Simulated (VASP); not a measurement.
Here is the system:

```
S2Si
1.0
   -2.94253     5.02634     2.83983
    2.94253    -5.02634     2.83983
    2.94253     5.02634    -2.83983
Si S
2 4
Direct
  0.75000   0.75000   0.00000
  0.25000   0.25000   0.00000
  0.88475   0.79856   0.68331
  0.11525   0.20144   0.31669
  0.61525   0.29856   0.91381
  0.38475   0.70144   0.08619
```

Level of theory: LDA (Ceperley-Alder, Perdew-Zunger), VASP's LDA PAW potentials (set 64) (plane waves; VASP). Numerical set-up: EDIFF = 1E-04, 210 eV cut-off, 4×4×4 Γ-centred mesh, Fermi-Dirac smearing of 0.50 eV, potentials Si S.

At this cut-off the stress carries a Pulay error, which pulls relaxed volumes low. Energy and stress use the plane-wave basis of the starting cell.

Problem. The ions, cell shape and volume are relaxed. What does this cell relax into?

Solution. 
```
S2Si
1.0
   -2.63739     4.40660     2.72289
    2.63739    -4.40660     2.72289
    2.63739     4.40660    -2.72289
Si S
2 4
Direct
  0.75000   0.75000   0.00000
  0.25000   0.25000   0.00000
  0.87308   0.77413   0.64720
  0.12692   0.22587   0.35280
  0.62692   0.27413   0.90105
  0.37308   0.72587   0.09895
```
Space group Ibam (72), at a tolerance of 0.03 Å.

Problem. How do energy and volume change from the first to the last step?

Solution. The energy (σ→0) changes by -138.3 meV/atom and the volume by -24.7 %, in 23 ionic steps.

| step | E(σ→0) (eV) | max force (eV/Å) | pressure (GPa) | volume (Å³) |
|---|---|---|---|---|
| 1 | -33.7669 | 0.822 | -7.15 | 168.01 |
| 2 | -33.6644 | 3.368 | 10.69 | 139.42 |
| 3 | -34.2077 | 0.710 | -0.74 | 154.39 |
| 4 | -34.3039 | 0.565 | -0.94 | 150.30 |
| 5 | -34.5053 | 0.174 | -0.79 | 138.47 |
| 6 | -34.4210 | 0.492 | 2.05 | 116.59 |
| 7 | -34.5672 | 0.055 | 0.25 | 129.96 |
| 8 | -34.5677 | 0.053 | 0.31 | 127.72 |
| 9 | -34.5602 | 0.229 | -0.95 | 125.97 |
| 10 | -34.5849 | 0.159 | -0.48 | 126.64 |
| 11 | -34.5882 | 0.338 | 1.72 | 124.43 |
| 12 | -34.5917 | 0.065 | 0.19 | 125.97 |
| 13 | -34.5931 | 0.046 | 0.03 | 126.30 |
| 14 | -34.5932 | 0.027 | -0.12 | 126.64 |
| 15 | -34.5976 | 0.045 | 0.14 | 126.43 |
| 16 | -34.5972 | 0.040 | 0.13 | 126.47 |
| 17 | -34.5946 | 0.051 | -0.29 | 126.82 |
| 18 | -34.5967 | 0.012 | -0.13 | 126.59 |
| 19 | -34.5968 | 0.022 | -0.02 | 126.55 |
| 20 | -34.5967 | 0.014 | 0.00 | 126.56 |
| 21 | -34.5967 | 0.012 | 0.00 | 126.57 |
| 22 | -34.5966 | 0.011 | -0.01 | 126.58 |
| 23 | -34.5966 | 0.010 | -0.02 | 126.58 |

The structure comes from a computed database's SiS2 entry; how it stands against other phases isn't given here. This run relaxes it. Symmetry was kept, so distortions that lower it aren't found. The run is one of a series of settings (EDIFF = 1E-04, EDIFFG = -0.01, ENCUT = 210, GGA removed, IBRION = 2, ISIF = 3, NSW = 50, SIGMA = 0.5, POTCAR Si S (LDA.64 set) against the base run), some of them coarse on purpose.
